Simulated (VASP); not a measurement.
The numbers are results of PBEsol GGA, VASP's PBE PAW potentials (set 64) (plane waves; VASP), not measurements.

Input for VASP

KPOINTS:
```
Automatic mesh
0
Gamma
4 4 4
0 0 0
```

### POSCAR
```
Ag2O
1
    4.7224320000     0.0000000000     0.0000000000
    0.0000000000     4.7224320000     0.0000000000
    0.0000000000     0.0000000000     4.7224320000
Ag O
4 2
Direct
  0.7500000000   0.2500000000   0.7500000000
  0.2500000000   0.7500000000   0.7500000000
  0.7500000000   0.7500000000   0.2500000000
  0.2500000000   0.2500000000   0.2500000000
  0.0000000000   0.0000000000   0.0000000000
  0.5000000000   0.5000000000   0.5000000000
```

INCAR:
```
SYSTEM = Ag2O
PREC = Accurate
ENCUT = 400
EDIFF = 1E-6
NELM = 100
ALGO = Normal
LREAL = .FALSE.
LASPH = .TRUE.
ISMEAR = -1
SIGMA = 0.05
GGA = PS
LMAXMIX = 4
LWAVE = .FALSE.
LCHARG = .FALSE.
ISIF = 2
```

POTCAR, in this order: Ag O (PBE.64 set). Program: vasp_std.

At this cut-off the stress carries a Pulay error, which pulls relaxed volumes low.

**Question.** What does the run give for the energy per atom (σ→0), pressure, band gap (on the k-mesh)?

**Answer.** 
```yaml
energy per atom (σ→0): -3.997 eV/atom
band gap (on the k-mesh): none (metal, semimetal or under 0.01 eV)
pressure: -3.16 GPa
```

OSZICAR:
```
...
DAV:   9    -0.239884450084E+02    0.11490E+00   -0.33812E-01   821   0.349E+00    0.991E-01
DAV:  10    -0.239854776139E+02    0.29674E-02   -0.40692E-02   663   0.110E+00    0.153E-01
DAV:  11    -0.239855222863E+02   -0.44672E-04   -0.59575E-04   778   0.140E-01    0.120E-01
DAV:  12    -0.239855361070E+02   -0.13821E-04   -0.84535E-05   765   0.736E-02    0.448E-02
DAV:  13    -0.239855084413E+02    0.27666E-04   -0.12575E-04   870   0.785E-02    0.965E-03
DAV:  14    -0.239855091671E+02   -0.72580E-06   -0.10344E-05   631   0.199E-02    0.901E-03
DAV:  15    -0.239855087629E+02    0.40423E-06   -0.14621E-06   341   0.686E-03
   1 F= -.23985509E+02 E0= -.23983405E+02  d E =-.420793E-02
```

The structure is a typed Ag2O crystal (Pn-3m). The cell was not relaxed at this level. The k-mesh is coarse (spacing up to 0.33 per Å, 2π included), so the numbers may not be converged in it.
